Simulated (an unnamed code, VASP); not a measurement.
**Ag: VASP beside the unnamed code**

Aim: how closely do two programs agree when they are given the same cell, functional and k mesh? The structure shown is the end of the unnamed-code relaxation below.

Main program and level: unnamed code; plane waves, with VASP 6.6.1 beside it; PBEsol.

## Step 1: The structure

Symmetry: I4/mmm, No. 139, tetragonal system. Conventional cell: a = 2.905 Å, b = 2.905 Å, c = 3.933 Å, α = 90.00°, β = 90.00°, γ = 90.00°. Ag has 12 Ag at 2.84 to 2.91 Å nearest.

## Step 2: unnamed code: relaxation, PBEsol

The unnamed code runs on its PAW soft_1 files.

This run makes the geometry at which the two programs are then compared.

Contents of input.yaml:

```yaml
crystal:
  lattice:
    - [2.8884732825, 0.0, 0.0]
    - [0.0, 2.8884732825, 0.0]
    - [0.0, 0.0, 3.9328747]
  atoms:
    - { symbol: Ag, position: [0.0, 0.0, 0.0] }
    - { symbol: Ag, position: [0.5, 0.5, 0.5] }
kpoints:
  mp_grid: { grid: [15, 15, 11] }
scf:
  occupations: { method: fermi_dirac, width: 0.05 }
hamiltonian:
  xc: pbesol
  pseudopotentials: { kind: paw, paw: { folder: soft_1 }, xc_functional: pbe }
basis:
  ecutwfc: 600
output:
  forces: true
  stress: true
relax:
  f_tol: 0.005
  max_steps: 70
  cell: { stress_tol: 0.02, p_target: 0, fix: [c, alpha, beta, gamma] }
```

Started as:

```sh
> dft run input.yaml --threads 4 --pin off --max-ram 10240MiB --backend cpu --events-out ev --progress --plain --runs-dir out
```

Numbers of over 12 decimals in the logs are rounded to 6 here.

The log of the run:

```text
Engine: dft, x86_64-unknown-linux-gnu
Pseudopotentials: kind: paw
Pseudopotential: Ag, paw, valence charge 19, recommended cutoff 420 eV (normal), soft_1/Ag.paw
Functional definition: PBEsol
  exchange = pbesol_x
  correlation = pbesol_c
Crystal: 2 atoms, lattice volume = 32.813 Å³
Basis set: ecut = 600 eV, 1067 PW (Γ), exchange–correlation on 48×48×64 points (8 copies of the dense FFT grid, shifted against one another)
Bands: 23, of which v1, the nominal top of the filled ones, is band 19 counted from 1 (18 counted from 0)
Symmetry: 32 space group operations
Space group: I4/mmm (ITA 139), of the structure as read, at distance tolerance 3.2e-5 Å
k-points: 216 of 2475
Non-local potential: Ag, projectors of the file, l = 0: 3, l = 1: 2, l = 2: 2, l = 3: 1
PAW form: soft (Blöchl's): semilocal exchange-correlation on the pseudo side does not see the compensation charge
PAW frozen core: Ag, regenerated for the run's functional, and the local potential with it (the file was generated under x = pbe(κ = 0.804, μ = 0.219515), c = pbe(β = 0.066725))
PAW one-centre angular grid: Ag, 590 points (default); XC on 64 Gauss nodes
Initial density: superposition of atomic densities (chi_scale 0.1, normalization cell)
Initial wavefunctions: pseudopotential atomic-orbital guess
Functional: x = pbesol(κ = 0.804, μ = 0.123457), c = pbesol(β = 0.046)
SCF iter   1: F=—  HF=-15045.304771 eV  |F-HF|=—  |Δ(HF+E_count)|=         —  Δρ=8.58e-2  dr2=2.52e0  ethr=3.10e-3  ⟨swp⟩=4.5  Hψ=18497  notcnv=0
preconditioner: auto → Kerker (q_TF=auto, 2.796 Å⁻¹)  [metal: Δε(μ)=0.016 eV  Ē_g=10.963 eV  σ=0.050 eV  W_gap=0.08  n_scr=14 (ndim 8)  ℏωp=30.4 eV  f_vac=0.000  D(μ)=0.50/eV (n_scr^D=2)]
SCF iter   2: F=—  HF=-15044.688765 eV  |F-HF|=—  |Δ(HF+E_count)|=   6.16e-1  Δρ=2.86e-2  dr2=2.81e-1  ethr=3.10e-3  ⟨swp⟩=2.3  Hψ=9935  notcnv=0  defer=13
SCF iter   3: F=—  HF=-15044.609038 eV  |F-HF|=—  |Δ(HF+E_count)|=   7.97e-2  Δρ=1.11e-2  dr2=3.06e-2  ethr=7.39e-4  ⟨swp⟩=2.4  Hψ=7806  notcnv=0  defer=13
SCF iter   4: F=—  HF=-15044.605762 eV  |F-HF|=—  |Δ(HF+E_count)|=   3.28e-3  Δρ=2.56e-3  dr2=1.05e-3  ethr=8.04e-5  ⟨swp⟩=2.2  Hψ=8719  notcnv=0  defer=13
SCF iter   5: F=—  HF=-15044.605910 eV  |F-HF|=—  |Δ(HF+E_count)|=   1.47e-4  Δρ=3.66e-4  dr2=4.28e-5  ethr=2.77e-6  ⟨swp⟩=2.4  Hψ=9322  notcnv=0  defer=13
SCF iter   6: F=—  HF=-15044.605914 eV  |F-HF|=—  |Δ(HF+E_count)|=   4.09e-6  Δρ=7.20e-5  dr2=1.45e-6  ethr=1.13e-7  ⟨swp⟩=2.0  Hψ=7143  notcnv=0  defer=13
SCF iter   7: F=—  HF=-15044.605914 eV  |F-HF|=—  |Δ(HF+E_count)|=   8.78e-8  Δρ=2.39e-5  dr2=1.59e-7  ethr=2.63e-10  ⟨swp⟩=4.0  Hψ=16281  notcnv=0
SCF iter   8: F=-15044.605914 eV  HF=-15044.605914 eV  |F-HF|=2.51e-10  |Δ(HF+E_count)|=   1.08e-8  Δρ=2.89e-6  dr2=1.88e-9  ethr=2.63e-10  ⟨swp⟩=3.8  Hψ=14959  notcnv=0
SCF 1 converged in 8 iterations: F = -15044.605914 eV  dr2 = 1.88e-9
  greatest PAW one-centre occupation: 1.001 electrons in one spin orbital (limit 2), on the Ag atom at site 1 (counted from 0), in its partial waves of l = 0
relax step   1: F+E_penalty+E_count = -15044.60591385 eV  Δ(F+E_penalty+E_count) = +0.000e0 eV  max|allowed force component| = 5.404e-29 eV/Å  Δτ_max = 0.0000 Å  P = +1.864 GPa  Ω = 32.813 Å³  fix = [c, alpha, beta, gamma]  reactions: c +2.588 GPa  (8 SCF iters, dr2 threshold 1.00e-7 eV, accepted)
[...]
relax step   2: F+E_penalty+E_count = -15044.60700067 eV  Δ(F+E_penalty+E_count) = -1.087e-3 eV  max|allowed force component| = 8.283e-30 eV/Å  Δτ_max = 0.0000 Å  P = -0.408 GPa  Ω = 33.432 Å³  energy of the carried Pulay correction = -3.907e-5 eV  fix = [c, alpha, beta, gamma]  reactions: c +0.519 GPa  (5 SCF iters, dr2 threshold 2.00e-7 eV, accepted)
[...]
relax step   3: F+E_penalty+E_count = -15044.60766265 eV  Δ(F+E_penalty+E_count) = -6.620e-4 eV  max|allowed force component| = 4.063e-29 eV/Å  Δτ_max = 0.0000 Å  P = +0.400 GPa  Ω = 33.203 Å³  energy of the carried Pulay correction = -2.471e-5 eV  fix = [c, alpha, beta, gamma]  reactions: c +1.252 GPa  (4 SCF iters, dr2 threshold 2.00e-7 eV, accepted)
[...]
relax step   4: F+E_penalty+E_count = -15044.60766370 eV  Δ(F+E_penalty+E_count) = -1.053e-6 eV  max|allowed force component| = 1.104e-29 eV/Å  Δτ_max = 0.0000 Å  P = +0.425 GPa  Ω = 33.196 Å³  energy of the carried Pulay correction = -2.427e-5 eV  fix = [c, alpha, beta, gamma]  reactions: c +1.275 GPa  (4 SCF iters, dr2 threshold 1.74e-9 eV, accepted)
[...]
relax step   5: F+E_penalty+E_count = -15044.60768778 eV  Δ(F+E_penalty+E_count) = -2.409e-5 eV  max|allowed force component| = 1.440e-29 eV/Å  Δτ_max = 0.0000 Å  P = +0.425 GPa  Ω = 33.196 Å³  fix = [c, alpha, beta, gamma]  reactions: c +1.275 GPa  stress off target by 2.73e-4 GPa on what of the cell is left free  SCF on the basis re-selected at this cell (its energy is not comparable with the rows above)  (5 SCF iters)
basis re-selected at this cell: Δ(F+E_penalty+E_count) = -2.409e-5 eV, ΔP = -0.000 GPa vs the last step (what re-selecting the basis moved, of the pressure what is left beyond the Pulay correction that the steps carried, after the strain that the cell walked since its last selection, with what the two solves' SCF thresholds leave and, on support functions, any second-order correction that the steps lacked; it is no m [...]
SCF converged after 5 iterations
Free energy (F): -15044.607688 eV
Harris-Foulkes:  -15044.607688 eV  (|F-HF|=0.00e0)
Internal energy: -15044.603196 eV  (E = F + TS)
E sigma→0 (E₀):  -15044.605442 eV
Entropy (-TS):   -0.004492 eV (-2.246 meV/atom)
Fermi energy:    17.725100 eV
--- Per-component energies (eV) ---
  E_band       = -457.622434
  E_kinetic    = 935.434944
  E_local      = -4083.588584  (includes V_loc(G=0)·N_el)
  E_nonlocal   = 69.008365
  E_hartree    = 2011.386906
  E_xc         = -316.451854
  E_vxc        = -402.229994  (∫ρ·V_xc dr)
  E_paw        = -7775.257431  (= ΣΔE_a)
  E_vpaw       = -999.021169  (= ΣTr[D̂ρ^β])
  E_aug_tail   = 0.000142  (compensation charges beyond the density's cutoff)
  E_ewald      = -5885.781165
  E_core_change = 0.645480  (= ΣΔE_core)
  E_smearing   = -0.004492  (= −TS)
  E_closure    = -0.000000  (closes the sum)
  Σ components = -15044.607688   (vs F -15044.607688, Δ=0.00e0)
--- Forces (eV/Å), atoms counted from 1 ---
  atom   1  Ag     0.00000000    -0.00000000     0.00000000
  atom   2  Ag    -0.00000000     0.00000000    -0.00000000
  max |Σ_I F_I| component: 3.55e-30 eV/Å
--- Stress (GPa, compression-positive) ---
       -0.000273       0.000000      -0.000000
        0.000000      -0.000273      -0.000000
       -0.000000      -0.000000       1.274812
  P = ⅓ Tr σ = 0.4248 GPa (4.248 kbar)
--- Relaxed structure (4 steps of the walk, 4 accepted, 1 SCFs on fresh bases) ---
  F+E_penalty+E_count = -15044.60768778 eV   max|allowed force component| = 1.440e-29 eV/Å   (the final SCF, on the basis selected at the relaxed cell)
  cell:  # Å, volume = 33.1959 Å³
    - [2.905275, 0, 0]
    - [0, 2.905275, 0]
    - [0, 0, 3.9328747]
  atoms:
    - { symbol: Ag, position: [0.0, 0.0, 0.0] }
    - { symbol: Ag, position: [0.5, 0.5, 0.5] }
```

Wall time 10 s (4 threads of Intel Xeon Platinum 8488C (Sapphire Rapids), shared host); peak memory 0.52 GiB.

Reading the cycles: dr2 is the Hartree energy of the density residual (eV), the measure of convergence; HF is the Harris–Foulkes estimate of the energy, which meets the free energy F at convergence.

## Step 3: VASP: single point, PBEsol

The same cell, functional, mesh and smearing now go to VASP, with its own data sets.

Lines of VASP's logs that name or quote its potential files are left out.

Contents of INCAR:

```
SYSTEM = Ag
PREC     = Accurate       ! precision mode
ENCUT    = 520            ! plane-wave cutoff, eV
EDIFF    = 1E-6           ! SCF threshold, eV
ISMEAR   = -1             ! smearing method
SIGMA    = 0.05           ! smearing width, eV
LREAL    = .False.        ! projectors in reciprocal space
LASPH    = .True.         ! aspherical terms in the spheres
NELM     = 60             ! most SCF steps
ALGO     = Normal         ! electronic algorithm
ISIF     = 2              ! what is computed and relaxed
LWAVE    = .False.        ! write WAVECAR
LCHARG   = .False.        ! write CHGCAR
GGA      = PS             ! functional
NBANDS   = 18             ! bands
```

Contents of POSCAR:

```
Ag
1.0
    2.9052754125      0.0000000000      0.0000000000
    0.0000000000      2.9052754125      0.0000000000
    0.0000000000      0.0000000000      3.9328747000
Ag
2
Direct
    0.0000000000      0.0000000000      0.0000000000
    0.5000000000      0.5000000000      0.5000000000
```

Contents of KPOINTS:

```
regular mesh
0
Gamma
  15 15 11
  0 0 0
```

Potentials, in the order of the species: Ag (PBE family, release 64).

Started as:

```sh
> mpirun -np 1 vasp_std > vasp.out
```

The log of the run:

```text
[banner, memory and clock lines left out]
POSCAR found type information on POSCAR Ag
 POSCAR found :  1 types and       2 ions
|                                                                             |
|                                                                             |
|     You enforced a specific xc type in the INCAR file but a different       |
|     [... a line on the potential file left out ...]
|     I HOPE YOU KNOW WHAT YOU ARE DOING!                                     |
|                                                                             |

 LDA part: xc-table for (Slater+PW92), standard interpolation
 POSCAR, INCAR and KPOINTS ok, starting setup
 FFT: planning ... GRIDC
 FFT: planning ... GRID_SOFT
 FFT: planning ... GRID
 WAVECAR not read
 entering main loop
N       E                     dE             d eps       ncg     rms          rms(c)
DAV:   1     0.127289564858E+03    0.12729E+03   -0.11431E+04  7816   0.120E+03
DAV:   2    -0.516440825215E+01   -0.13245E+03   -0.12618E+03  8062   0.271E+02
DAV:   3    -0.732989225729E+01   -0.21655E+01   -0.21580E+01  8890   0.393E+01
DAV:   4    -0.733725612503E+01   -0.73639E-02   -0.73633E-02  8514   0.226E+00
DAV:   5    -0.733732197516E+01   -0.65850E-04   -0.65850E-04  8538   0.221E-01    0.842E+00
DAV:   6    -0.664439358926E+01    0.69293E+00   -0.16387E+00  8102   0.139E+01    0.498E+00
DAV:   7    -0.662227369308E+01    0.22120E-01   -0.20268E-02  8352   0.137E+00    0.279E+00
DAV:   8    -0.661393735835E+01    0.83363E-02   -0.12282E-03  8118   0.289E-01    0.164E-01
DAV:   9    -0.661394869112E+01   -0.11333E-04   -0.19805E-05  8760   0.344E-02    0.196E-02
DAV:  10    -0.661395548158E+01   -0.67905E-05   -0.34127E-06  8420   0.179E-02    0.103E-02
DAV:  11    -0.661395487274E+01    0.60884E-06   -0.77735E-08  4260   0.234E-03
   1 F= -.66139549E+01 E0= -.66117000E+01  d E =-.450975E-02
```

OUTCAR, selected parts (step 3):

```text
 ion  position               nearest neighbor table
   1  0.000  0.000  0.000-   2 2.84   2 2.84   2 2.84   2 2.84   2 2.84   2 2.84   2 2.84   2 2.84

   2  0.500  0.500  0.500-   1 2.84   1 2.84   1 2.84   1 2.84   1 2.84   1 2.84   1 2.84   1 2.84

   2 primitive cells build up your supercell.

   2 primitive cells build up your supercell.

----------------------------------------------------------------------------------------

  volume of cell :      16.5980

  direct lattice vectors                    reciprocal lattice vectors
    -1.452637706 -1.452637706 -1.966437350    -0.000000000 -0.344201447 -0.254266936
     1.452637706  1.452637706 -1.966437350     0.344201447 -0.000000000 -0.254266936
     1.452637706 -1.452637706  1.966437350     0.344201447 -0.344201447  0.000000000

 Following reciprocal coordinates:
            Coordinates               Weight
  0.000000  0.000000  0.000000      1.000000
  0.066667  0.000000  0.000000      4.000000
  0.133333  0.000000  0.000000      4.000000
  0.200000  0.000000  0.000000      4.000000
  0.266667  0.000000  0.000000      4.000000
  0.333333  0.000000  0.000000      4.000000
  0.400000  0.000000  0.000000      4.000000
  0.466667  0.000000  0.000000      4.000000
  0.066667  0.066667  0.000000      4.000000
  0.133333  0.066667  0.000000      8.000000
  0.200000  0.066667  0.000000      8.000000
  0.266667  0.066667  0.000000      8.000000
  0.333333  0.066667  0.000000      8.000000
  0.400000  0.066667  0.000000      8.000000
  0.466667  0.066667  0.000000      8.000000
[...]
13      15.0096      0.00000
     14      16.9753      0.00000
     15      21.3414      0.00000
     16      21.7355      0.00000
     17      22.1714      0.00000
     18      26.2792      0.00000

 k-point    14 :       0.4000    0.0667    0.0000
  band No.  band energies     occupation
      1       2.9308      2.00000
      2       3.0208      2.00000
      3       3.2475      2.00000
      4       3.4289      2.00000
      5       3.6512      2.00000
      6       3.8003      2.00000
      7       4.5254      2.00000
      8       4.5477      2.00000
      9       4.6409      2.00000
     10       5.2249      2.00000
     11       6.3755      2.00000
     12      10.0142      0.00000
     13      16.3428      0.00000
     14      17.4694      0.00000
     15      20.3701      0.00000
     16      20.7027      0.00000
     17      22.3985      0.00000
     18      25.5056      0.00000

 k-point    15 :       0.4667    0.0667    0.0000
  band No.  band energies     occupation
      1       3.2009      2.00000
      2       3.2138      2.00000
      3       3.3014      2.00000
      4       3.4337      2.00000
      5       3.5043      2.00000
      6       3.6134      2.00000
      7       4.5605      2.00000
      8       4.5810      2.00000
      9       4.7580      2.00000
     10       4.9948      2.00000
     11       7.3608      2.00000
     12       8.5911      1.63699
     13      17.7517      0.00000
     14      18.1982      0.00000
     15      19.1734      0.00000
     16      19.2142      0.00000
     17      23.4420      0.00000
     18      24.4580      0.00000

 k-point    16 :       0.1333    0.1333    0.0000
  band No.  band energies     occupation
      1       1.2865      2.00000
      2       2.3620      2.00000
      3       2.5178      2.00000
      4       3.3770      2.00000
      5       3.9565      2.00000
      6       4.1709      2.00000
      7       4.4775      2.00000
      8       4.8335      2.00000
      9       5.0313      2.00000
     10       5.2550      2.00000
     11       5.9175      2.00000
     12      12.3044      0.00000
     13      16.2205      0.00000
     14      17.0490      0.00000
     15      17.5374      0.00000
     16      25.0404      0.00000
     17      26.4619      0.00000
     18      26.5541      0.00000

 [... further k-points ...]

------------------------ aborting loop because EDIFF is reached ----------------------------------------

  FORCE on cell =-STRESS in cart. coord.  units (eV):
  Direction    XX          YY          ZZ          XY          YZ          ZX
  --------------------------------------------------------------------------------------
  augment   183.74013   183.74013   183.65268     0.00000    -0.00000    -0.00000
  -------------------------------------------------------------------------------------
  Total       -0.0476398     -0.0476398      0.2139285      0.0000000     -0.0000000      0.0000000
  in kB       -2.2993011     -2.2993011     10.3251040      0.0000000     -0.0000000      0.0000000
  external PRESSURE =       1.9088339 kB  Pullay stress =       0.0000000 kB

 VOLUME and BASIS-vectors are now :
 -----------------------------------------------------------------------------
  energy-cutoff  :      520.00
  volume of cell :       33.20
      direct lattice vectors                 reciprocal lattice vectors
     2.905275412  0.000000000  0.000000000     0.344201447  0.000000000  0.000000000
     0.000000000  2.905275412  0.000000000     0.000000000  0.344201447  0.000000000
     0.000000000  0.000000000  3.932874700     0.000000000  0.000000000  0.254266936

 POSITION                                       TOTAL-FORCE (eV/Angst)
 -----------------------------------------------------------------------------------
      0.00000      0.00000      0.00000        -0.000000     -0.000000      0.000000
      1.45264      1.45264      1.96644         0.000000      0.000000     -0.000000
 -----------------------------------------------------------------------------------
    total drift:                                0.000000      0.000000     -0.000000

  FREE ENERGIE OF THE ION-ELECTRON SYSTEM (eV)
  ---------------------------------------------------
  free  energy   TOTEN  =        -6.6139548727 eV

  energy  without entropy=       -6.6094451178  energy(sigma->0) =       -6.61170000

[... 8 further parts left out ...]
```

The run ends at a pressure of 0.19 GPa.

## Step 4: Differences

Known differences besides the potentials themselves: the data sets hold 38 valence electrons in the unnamed code (on its PAW soft_1 files) and 22 in VASP; the cutoff is 600 eV in the unnamed code and 520 eV in VASP; the unnamed code makes its cores anew for this functional, VASP keeps those of its PBE data sets; the unnamed code's pressure holds a Pulay correction, VASP's none. Total energies have different zeros and are not compared.

Compared:

```tsv
quantity	unnamed code	VASP	difference
pressure (GPa)	0.42	0.19	+0.23
```

## Step 5: Outcome

- difference in pressure (single point, PBEsol): 0.23 GPa

What this shows: The difference in pressure is 0.23 GPa (single point, PBEsol), within the 1 GPa picked in this series as the mark of a large difference. The data sets hold unlike numbers of valence electrons (38 in the unnamed code and 22 in VASP), so part of the differences may come from the potentials. Such differences can come from data sets, numerical settings and the points named under the comparisons, not from the functional's error against experiment.

[Lines on the potential files, build, host, timing and source positions are cut from VASP's logs without a mark.]

[Logs are printed without paths, hosts, clocks, repeated set-up lines and the standing remarks that a program may print on its own settings, such as how far it seeks lower states.]

[Hosts, paths, dates, database ids (printed as entryN), source tags and the programs' standing remarks are cut or masked in the printed files.]

[VASP runs that did not converge can be left out without a line of their own.]
